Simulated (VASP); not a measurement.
VASP runs on HfO2 (space group P4_2/nmc) share one base input (PBE GGA, plane waves, VASP's PBE PAW potentials (set 64)) and change the settings named in each case.

**KPOINTS**
```
Automatic mesh
0
Gamma
8 8 5
0 0 0
```

File POSCAR:
```
HfO2
1
    3.5334700000     0.0000000000     0.0000000000
    0.0000000000     3.5334700000     0.0000000000
    0.0000000000     0.0000000000     5.1361740000
Hf O
2 4
Direct
  0.5000000000   0.5000000000   0.5000000000
  0.0000000000   0.0000000000   0.0000000000
  0.0000000000   0.5000000000   0.6972100000
  0.0000000000   0.5000000000   0.1972100000
  0.5000000000   0.0000000000   0.8027900000
  0.5000000000   0.0000000000   0.3027900000
```

**INCAR**
```
# general
SYSTEM  = HfO2
PREC    = Accurate
ENCUT   = 400
LREAL   = .FALSE.   # projection in real space or not
LASPH   = .TRUE.

# electronic loop
EDIFF   = 1E-6
NELM    = 100   # most electronic steps
ALGO    = Normal   # blocked Davidson
LMAXMIX = 6   # l cut-off of mixed one-centre charges

# smearing
ISMEAR  = -1   # Fermi-Dirac
SIGMA   = 0.01   # width (eV)

# functional
GGA     = PE   # PBE

# ions
ISIF    = 2   # forces and stress, cell fixed

# output
LWAVE   = .FALSE.
LCHARG  = .FALSE.
```

POTCAR, in this order: Hf_pv O (PBE.64 set). Program: vasp_std.

```
change                                                                                                                                                              E (eV/atom)  P (GPa)  largest force (eV/Å)  gap on the mesh (eV)
------------------------------------------------------------------------------------------------------------------------------------------------------------------  -----------  -------  --------------------  --------------------
base run                                                                                                                                                               -10.1105     6.34                 0.210                  4.84
GGA = PS                                                                                                                                                                    ___      ___                   ___                   ___
GGA_COMPAT = .FALSE., LNONCOLLINEAR = .TRUE., LSORBIT = .TRUE., MAGMOM = 0.0 0.0 0.0 0.0 0.0 0.0 0.0 0.0 0.0 0.0 0.0 0.0 0.0 0.0 0.0 0.0 0.0 0.0, program vasp_ncl          ___      ___                   ___                   ___
KPOINTS 1×1×1 Γ-centred mesh                                                                                                                                            -9.9754    -2.65                 1.127                     -
LDAU = .TRUE., LDAUJ = 0 0, LDAUL = 2 -1, LDAUTYPE = 2, LDAUU = 4.0 0                                                                                                   -9.2877    19.51                 0.840                  5.28
```

### Question
Some entries are withheld; supply them.

### Answer

- GGA_COMPAT = .FALSE., LNONCOLLINEAR = .TRUE., LSORBIT = .TRUE., MAGMOM = 0.0 0.0 0.0 0.0 0.0 0.0 0.0 0.0 0.0 0.0 0.0 0.0 0.0 0.0 0.0 0.0 0.0 0.0, program vasp_ncl, E (eV/atom): -10.3191
- GGA_COMPAT = .FALSE., LNONCOLLINEAR = .TRUE., LSORBIT = .TRUE., MAGMOM = 0.0 0.0 0.0 0.0 0.0 0.0 0.0 0.0 0.0 0.0 0.0 0.0 0.0 0.0 0.0 0.0 0.0 0.0, program vasp_ncl, P (GPa): 6.38
- GGA_COMPAT = .FALSE., LNONCOLLINEAR = .TRUE., LSORBIT = .TRUE., MAGMOM = 0.0 0.0 0.0 0.0 0.0 0.0 0.0 0.0 0.0 0.0 0.0 0.0 0.0 0.0 0.0 0.0 0.0 0.0, program vasp_ncl, largest force (eV/Å): 0.198
- GGA_COMPAT = .FALSE., LNONCOLLINEAR = .TRUE., LSORBIT = .TRUE., MAGMOM = 0.0 0.0 0.0 0.0 0.0 0.0 0.0 0.0 0.0 0.0 0.0 0.0 0.0 0.0 0.0 0.0 0.0 0.0, program vasp_ncl, gap on the mesh (eV): 4.81
- GGA = PS, E (eV/atom): -10.5765
- GGA = PS, P (GPa): -2.03
- GGA = PS, largest force (eV/Å): 0.174
- GGA = PS, gap on the mesh (eV): 4.72

Energies of different potentials or functionals have different zeros. At this cut-off the stress carries a Pulay error, which pulls relaxed volumes low.

The structure comes from a computed database's HfO2 entry; how it stands against other phases isn't given here. The cell was not relaxed at this level.
